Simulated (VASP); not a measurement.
Input:

```xyz
2
Lattice="0.0000 3.3536 3.3536 3.3536 0.0000 3.3536 3.3536 3.3536 0.0000" Properties=species:S:1:pos:R:3 pbc="T T T"
Sn     3.3536     3.3536     6.7073
Sn     1.6768     1.6768     1.6768
```

Calculation: revPBE GGA, VASP's PBE PAW potentials (set 64) (plane waves; VASP). Settings: no spin–orbit coupling (which would split the threefold level at Γ), 520 eV cut-off, Gaussian smearing of 0.050 eV, potentials Sn_d.

Give the energies of bands 12 to 17 at the high-symmetry points, in eV from the Fermi level.

| band | Γ | X | U | L | W |
|---|---|---|---|---|---|
| 12 | -1.25 | -7.18 | -6.74 | -5.94 | -7.14 |
| 13 | 0.09 | -2.15 | -2.92 | -0.98 | -2.63 |
| 14 | 0.09 | -2.15 | -1.84 | -0.98 | -2.63 |
| 15 | 0.09 | 0.98 | 1.20 | -0.13 | 3.16 |
| 16 | 2.15 | 0.98 | 3.24 | 3.20 | 3.16 |
| 17 | 2.15 | 7.13 | 5.40 | 3.20 | 4.05 |

It has no gap at this level: it comes out as a metal or semimetal.

The compound is Sn in the diamond structure, grey tin, stable below 13 °C. It was relaxed first, which changed the volume by +10 %.
